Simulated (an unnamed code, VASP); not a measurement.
# In14Ga20O51 (partly crystallised 41In2O3-59Ga2O3 (mol %)) in two plane-wave programs, part 2 of 3

Aim: how closely do two programs agree when they are given the same cell, functional and k mesh? Of the first pair: The structure shown is the start of the unnamed-code relaxation below; VASP solves that cell, so the two are compared at the walk's first step.

VASP 6.6.1 and the unnamed code.

So far. Step 3 (VASP: single point, PBE, start cell, pair 1): The run ends at a pressure of 21.82 GPa, with forces up to 1.3 eV/Å.

### 4. Comparison

Known differences besides the potentials themselves: the cutoff is 420 eV in the unnamed code and 520 eV in VASP (PREC = Accurate, projectors in real space). Total energies have different zeros and are not compared.

Forces on 8 of the 85 atoms, those with the largest forces and the largest differences (eV/Å; atoms numbered as in POSCAR):

| atom | unnamed code x, y, z | VASP x, y, z |
| --- | --- | --- |
| Ga15 | -0.459, 0.078, 0.027 | -0.530, 0.066, -0.014 |
| O38 | 1.048, -0.374, 0.234 | 1.103, -0.401, 0.263 |
| O40 | -0.297, 0.932, 0.009 | -0.321, 0.946, 0.026 |
| O49 | -0.362, -0.968, 0.676 | -0.395, -0.977, 0.701 |
| O54 | 0.948, 0.682, -0.126 | 0.981, 0.694, -0.150 |
| O58 | 0.468, 0.765, 0.423 | 0.440, 0.809, 0.440 |
| O61 | -0.736, 0.429, -0.521 | -0.753, 0.458, -0.533 |
| O68 | 0.565, -0.218, 0.720 | 0.577, -0.208, 0.756 |

The forces differ by 19 meV/Å r.m.s., which is 5.5 % of the r.m.s. force of 0.350 eV/Å (both taken over all components).

### 5. The unnamed code: relaxation, PBE

This run makes the geometry at which the two programs are then compared.

The structure compared here is the end of the unnamed-code relaxation.

This is the run of step 2 again, met here at its other cell.

### 6. VASP: single point, PBE, relaxed atoms in a fixed cell, pair 2

The same cell, functional, mesh and smearing now go to VASP, with its own data sets.

Input file INCAR:

```
SYSTEM = In14Ga20O51
PREC = Accurate
ENCUT = 600
EDIFF = 1E-06
NELM = 120
ISMEAR = 0
SIGMA = 0.025
LREAL = Auto
ALGO = Normal
GGA = PE
NBANDS = 440
LORBIT = 11
LWAVE = .FALSE.
LCHARG = .FALSE.
ISIF = 2
LASPH = .TRUE.
GGA_COMPAT = .FALSE.
EFERMI = MIDGAP
NCORE = 2
```

Input file POSCAR:

```
In14Ga20O51
1.0
    9.8834200000      0.1492900000     -0.0628700000
    0.1492900000      9.8255200000     -0.2121500000
   -0.0628700000     -0.2121500000      9.7435600000
In Ga O
14 20 51
Direct
    0.1432300000      0.1730900000      0.0867800000
    0.5306600000      0.9191700000      0.4419000000
    0.2552100000      0.6755100000      0.3323700000
    0.2746800000      0.7919600000      0.6847800000
    0.2242400000      0.0030800000      0.3349400000
    0.7465100000      0.7729400000      0.6794900000
    0.0013100000      0.8801500000      0.5472600000
    0.2745500000      0.1386100000      0.6358400000
    0.3500300000      0.8502800000      0.0309700000
    0.5378700000      0.1409000000      0.1518100000
    0.0064300000      0.6706200000      0.8632600000
    0.4786800000      0.3273200000      0.8503600000
    0.2805500000      0.3389700000      0.3310400000
    0.7396100000      0.4425500000      0.6720600000
    0.7598500000      0.9009900000      0.0212100000
    0.5781000000      0.2691100000      0.4549500000
    0.2726900000      0.4672600000      0.6111700000
    0.2699700000      0.5412800000      0.9461800000
    0.4977400000      0.4878900000      0.1411000000
    0.5315100000      0.6633900000      0.8483200000
    0.7665700000      0.4940700000      0.9911100000
    0.5269500000      0.5911600000      0.4720300000
    0.0439100000      0.9872100000      0.8588600000
    0.7796500000      0.0832200000      0.6612500000
    0.7961000000      0.2092500000      0.9750400000
    0.0160400000      0.8256000000      0.1686700000
    0.9869300000      0.5720500000      0.5031800000
    0.7642200000      0.3952000000      0.2763500000
    0.0169900000      0.3204500000      0.7947200000
    0.9788400000      0.2448200000      0.4978100000
    0.8501200000      0.0588400000      0.2912700000
    0.5484100000      0.9930700000      0.8280500000
    0.0136500000      0.4967600000      0.1310100000
    0.7726600000      0.6863600000      0.3044700000
    0.1201100000      0.3545000000      0.1942900000
    0.2080700000      0.0002600000      0.9751300000
    0.8239300000      0.8389900000      0.2120100000
    0.8545900000      0.3554300000      0.1054700000
    0.6115200000      0.2704700000      0.0036700000
    0.8940500000      0.6192100000      0.0392200000
    0.0980900000      0.8253900000      0.3654200000
    0.3262300000      0.1529400000      0.2176200000
    0.1303000000      0.6599300000      0.1518400000
    0.9584500000      0.8686600000      0.9834800000
    0.4368700000      0.8338600000      0.8112400000
    0.5990000000      0.7314400000      0.3746300000
    0.0348700000      0.0268700000      0.2151600000
    0.1529400000      0.1822100000      0.4489700000
    0.3630700000      0.3926600000      0.0346700000
    0.8359500000      0.3566000000      0.8483600000
    0.9980300000      0.1674100000      0.9271900000
    0.8488100000      0.0099000000      0.4718300000
    0.3400200000      0.9600200000      0.5188500000
    0.3686500000      0.5100000000      0.7739200000
    0.7283200000      0.0656900000      0.8547800000
    0.7683600000      0.0747900000      0.1193500000
    0.8536900000      0.6053200000      0.7445700000
    0.6737300000      0.5519800000      0.1699500000
    0.1645000000      0.4943100000      0.4496000000
    0.9445700000      0.4138700000      0.5848800000
    0.5760700000      0.3249100000      0.2622100000
    0.6262000000      0.9509600000      0.6389500000
    0.1517700000      0.9731300000      0.6972200000
    0.5913600000      0.0922700000      0.3610900000
    0.3962200000      0.3208900000      0.5202200000
    0.9009500000      0.9144800000      0.7311700000
    0.9506800000      0.1719800000      0.6669000000
    0.9076000000      0.5360000000      0.3099000000
    0.4226800000      0.1346100000      0.7896900000
    0.5319500000      0.9661400000      0.0275400000
    0.6839400000      0.7795000000      0.8969800000
    0.8510300000      0.2437500000      0.3579600000
    0.4051000000      0.5213800000      0.3064600000
    0.6668600000      0.4542900000      0.4603300000
    0.0899600000      0.6879500000      0.6351300000
    0.6173900000      0.4942100000      0.8738900000
    0.4326700000      0.6445000000      0.0236500000
    0.2090200000      0.7213600000      0.8895000000
    0.8542600000      0.7193700000      0.4878200000
    0.6583100000      0.2420700000      0.6292000000
    0.3538700000      0.6550800000      0.5324000000
    0.1880400000      0.3235300000      0.7091500000
    0.3555400000      0.8495700000      0.2499700000
    0.5907500000      0.6301700000      0.6558300000
    0.0925900000      0.4650000000      0.9282700000
```

Input file KPOINTS:

```
Automatic mesh
0
Gamma
1 1 1
0 0 0
```

Potentials, in the order of the species: In_d, Ga_d and O (PBE family, release 64).

Launch:

```console
mpirun -np 8 vasp_gam
```

Numbers of over 12 decimals in the logs are rounded to 6 here.

Log:

```text
[... set-up lines as in an earlier step ...]
 entering main loop
       N       E                     dE             d eps       ncg     rms          rms(c)
DAV:   1     0.223175863625E+05    0.22318E+05   -0.29995E+05   904   0.365E+03
DAV:   2     0.580045847845E+04   -0.16517E+05   -0.15494E+05   880   0.112E+03
DAV:   3     0.526524355997E+03   -0.52739E+04   -0.49538E+04  1048   0.433E+02
DAV:   4    -0.456780882792E+03   -0.98331E+03   -0.94667E+03  1040   0.188E+02
[...]
DAV:  22    -0.478845347639E+03    0.22210E-05   -0.66338E-06   856   0.645E-02    0.379E-03
DAV:  23    -0.478845349025E+03   -0.13861E-05   -0.19559E-05  1096   0.122E-02    0.334E-03
DAV:  24    -0.478845349461E+03   -0.43577E-06   -0.44397E-06   680   0.660E-03
   1 F= -.47884535E+03 E0= -.47884535E+03  d E =0.000000E+00
```

Hardware: 8 MPI ranks of AMD EPYC 7R43 (Zen 3), shared host.

OUTCAR, selected parts (step 6):

```text
  FREE ENERGIE OF THE ION-ELECTRON SYSTEM (eV)
  ---------------------------------------------------
  free  energy   TOTEN  =      -478.8453494608 eV

  energy  without entropy=     -478.8453494608  energy(sigma->0) =     -478.84534946

[... 1 part as in an earlier step ...]
```

The run ends at a pressure of 10.67 GPa, with forces up to 0.071 eV/Å.

### 7. Differences

What differs besides the data sets and the points named for the pairs above, as far as they apply: the cutoff is 420 eV in the unnamed code and 600 eV in VASP (PREC = Accurate, projectors in real space). Total energies have different zeros and are not compared.

The two programs side by side:

| quantity | unnamed code | VASP | difference |
| --- | --- | --- | --- |
| pressure (GPa) | 10.20 | 10.67 | -0.47 |
| gap on the k mesh (eV) | 1.092 | 1.063 | +0.029 |

The largest component of a force difference here is 56 meV/Å. A gap on the mesh is an upper bound, since the band edges may lie between its points.

### 8. The unnamed code: relaxation, PBE

The two programs are compared at the cell with which this relaxation starts, whose forces are those of its first step. The cell compared in this pair holds 1082.07 Å³, against 945.50 Å³ for the pair before.

The structure compared here is the start of the unnamed-code relaxation; VASP solves that cell, so the two are compared at the walk's first step.

Input file input.yaml:

```yaml
crystal:
  lattice:
    - [10.33805, 0.15616, -0.06576]
    - [0.15616, 10.2775, -0.22191]
    - [-0.06576, -0.22191, 10.19177]
  atoms:
    - { symbol: In, position: [0.12856, 0.16974, 0.08796] }
    - { symbol: In, position: [0.54306, 0.92294, 0.45715] }
    - { symbol: In, position: [0.25533, 0.68499, 0.33569] }
    - { symbol: In, position: [0.28282, 0.77988, 0.6929] }
    - { symbol: In, position: [0.23115, 0.01383, 0.33093] }
    - { symbol: In, position: [0.76528, 0.78424, 0.69339] }
    - { symbol: In, position: [0.00966, 0.89052, 0.55054] }
    - { symbol: In, position: [0.2804, 0.12325, 0.63467] }
    - { symbol: In, position: [0.34739, 0.85703, 0.02018] }
    - { symbol: In, position: [0.53222, 0.14338, 0.16026] }
    - { symbol: In, position: [0.00858, 0.65927, 0.87914] }
    - { symbol: In, position: [0.49024, 0.3274, 0.8531] }
    - { symbol: In, position: [0.26326, 0.34854, 0.32394] }
    - { symbol: In, position: [0.74409, 0.44063, 0.67405] }
    - { symbol: Ga, position: [0.78696, 0.88103, 0.0403] }
    - { symbol: Ga, position: [0.56826, 0.27124, 0.45939] }
    - { symbol: Ga, position: [0.26784, 0.41909, 0.60905] }
    - { symbol: Ga, position: [0.2638, 0.52085, 0.90462] }
    - { symbol: Ga, position: [0.47674, 0.52321, 0.12706] }
    - { symbol: Ga, position: [0.55445, 0.68108, 0.86151] }
    - { symbol: Ga, position: [0.75791, 0.47041, 0.99208] }
    - { symbol: Ga, position: [0.53626, 0.61694, 0.50603] }
    - { symbol: Ga, position: [0.0493, 0.98161, 0.85892] }
    - { symbol: Ga, position: [0.777, 0.09006, 0.65773] }
    - { symbol: Ga, position: [0.78866, 0.19642, 0.9739] }
    - { symbol: Ga, position: [0.02528, 0.83073, 0.18901] }
    - { symbol: Ga, position: [0.9952, 0.58012, 0.55879] }
    - { symbol: Ga, position: [0.74874, 0.38455, 0.25972] }
    - { symbol: Ga, position: [0.01062, 0.30559, 0.79149] }
    - { symbol: Ga, position: [0.97525, 0.246, 0.49275] }
    - { symbol: Ga, position: [0.85513, 0.06734, 0.29134] }
    - { symbol: Ga, position: [0.55016, 0.00486, 0.83638] }
    - { symbol: Ga, position: [0.99397, 0.50396, 0.15941] }
    - { symbol: Ga, position: [0.7867, 0.69006, 0.33236] }
    - { symbol: O, position: [0.11053, 0.36136, 0.17974] }
    - { symbol: O, position: [0.19903, 0.00091, 0.97477] }
    - { symbol: O, position: [0.83773, 0.81897, 0.21581] }
    - { symbol: O, position: [0.84246, 0.33527, 0.10082] }
    - { symbol: O, position: [0.60897, 0.25991, 0.00637] }
    - { symbol: O, position: [0.89112, 0.58837, 0.02991] }
    - { symbol: O, position: [0.10992, 0.84289, 0.37589] }
    - { symbol: O, position: [0.31245, 0.16719, 0.20954] }
    - { symbol: O, position: [0.1018, 0.65712, 0.18312] }
    - { symbol: O, position: [0.97081, 0.85462, 0.98981] }
    - { symbol: O, position: [0.44068, 0.84179, 0.81333] }
    - { symbol: O, position: [0.61498, 0.73417, 0.38828] }
    - { symbol: O, position: [0.03216, 0.02603, 0.21491] }
    - { symbol: O, position: [0.14393, 0.18562, 0.44163] }
    - { symbol: O, position: [0.3693, 0.41442, 0.011] }
    - { symbol: O, position: [0.83286, 0.34878, 0.84456] }
    - { symbol: O, position: [0.99472, 0.15961, 0.92256] }
    - { symbol: O, position: [0.85481, 0.00714, 0.46428] }
    - { symbol: O, position: [0.34959, 0.97626, 0.50188] }
    - { symbol: O, position: [0.36741, 0.48952, 0.74758] }
    - { symbol: O, position: [0.72511, 0.07531, 0.84351] }
    - { symbol: O, position: [0.77076, 0.05563, 0.11915] }
    - { symbol: O, position: [0.87238, 0.6087, 0.73002] }
    - { symbol: O, position: [0.65567, 0.52571, 0.14968] }
    - { symbol: O, position: [0.16976, 0.49884, 0.47302] }
    - { symbol: O, position: [0.9398, 0.4114, 0.57884] }
    - { symbol: O, position: [0.58058, 0.31723, 0.27964] }
    - { symbol: O, position: [0.64129, 0.95087, 0.64171] }
    - { symbol: O, position: [0.16369, 0.96381, 0.69971] }
    - { symbol: O, position: [0.58065, 0.0887, 0.36095] }
    - { symbol: O, position: [0.38328, 0.30352, 0.50325] }
    - { symbol: O, position: [0.91156, 0.92366, 0.7326] }
    - { symbol: O, position: [0.94383, 0.17312, 0.65729] }
    - { symbol: O, position: [0.87071, 0.52351, 0.30549] }
    - { symbol: O, position: [0.43607, 0.14255, 0.77574] }
    - { symbol: O, position: [0.50978, 0.98803, 0.02175] }
    - { symbol: O, position: [0.69816, 0.79466, 0.90535] }
    - { symbol: O, position: [0.85207, 0.24535, 0.35271] }
    - { symbol: O, position: [0.37642, 0.52133, 0.27988] }
    - { symbol: O, position: [0.63176, 0.4616, 0.49308] }
    - { symbol: O, position: [0.09703, 0.70665, 0.64837] }
    - { symbol: O, position: [0.62276, 0.49655, 0.86116] }
    - { symbol: O, position: [0.45485, 0.66963, 0.01591] }
    - { symbol: O, position: [0.21583, 0.70267, 0.89547] }
    - { symbol: O, position: [0.87843, 0.71851, 0.49542] }
    - { symbol: O, position: [0.66533, 0.24153, 0.61643] }
    - { symbol: O, position: [0.37184, 0.69682, 0.51598] }
    - { symbol: O, position: [0.18144, 0.29203, 0.70524] }
    - { symbol: O, position: [0.32478, 0.85035, 0.22708] }
    - { symbol: O, position: [0.6019, 0.66405, 0.67607] }
    - { symbol: O, position: [0.09293, 0.45987, 0.88506] }
kpoints:
  mp_grid: { grid: [1, 1, 1] }
hamiltonian:
  xc: pbe
scf:
  occupations: { method: gaussian, width: 0.025 }
output:
  forces: true
  eigenvalues: true
  stress: true
relax:
  f_tol: 0.05
  max_steps: 70
```

Launch:

```console
dft run input.yaml --threads 4 --pin off --max-ram 8192MiB --backend cpu --events-out ev --progress --plain --runs-dir out
```

Log:

```text
[...]
Crystal: 85 atoms, lattice volume = 1082.071 Å³
Basis set: ecut = 420 eV, 21103 PW (Γ), exchange–correlation on 144×144×144 points (8 copies of the dense FFT grid, shifted against one another)
Bands: 459, of which v1, the nominal top of the filled ones, is band 374 counted from 1 (373 counted from 0)
Symmetry: 1 space group operations
[...]
k-points: 1
[...]
- { symbol: O, position: [0.199418, 0.000314922, 0.972963] }
    - { symbol: O, position: [0.842358, 0.814957, 0.216818] }
    - { symbol: O, position: [0.837030, 0.330302, 0.096604] }
    - { symbol: O, position: [0.603454, 0.252695, 0.00612978] }
    - { symbol: O, position: [0.894549, 0.582189, 0.027989] }
    - { symbol: O, position: [0.112551, 0.843753, 0.378973] }
    - { symbol: O, position: [0.308090, 0.169658, 0.209754] }
[...]
- { symbol: O, position: [0.179190, 0.285799, 0.702163] }
    - { symbol: O, position: [0.315215, 0.850913, 0.223903] }
    - { symbol: O, position: [0.601351, 0.674165, 0.682002] }
    - { symbol: O, position: [0.092489, 0.458378, 0.874895] }
```

It took 100 s on 4 threads of AMD EPYC 9R14 (Zen 4), shared host; peak memory 1.8 GiB.

(Continued in part 3 of 3.)

[Lines on the potential files, build, host, timing and source positions are cut from VASP's logs without a mark.]

[Logs are printed without paths, hosts, clocks, repeated set-up lines and the standing remarks that a program may print on its own settings, such as how far it seeks lower states.]

[Hosts, paths, dates, database ids (printed as entryN), source tags and the programs' standing remarks are cut or masked in the printed files.]

[VASP runs that did not converge can be left out without a line of their own.]
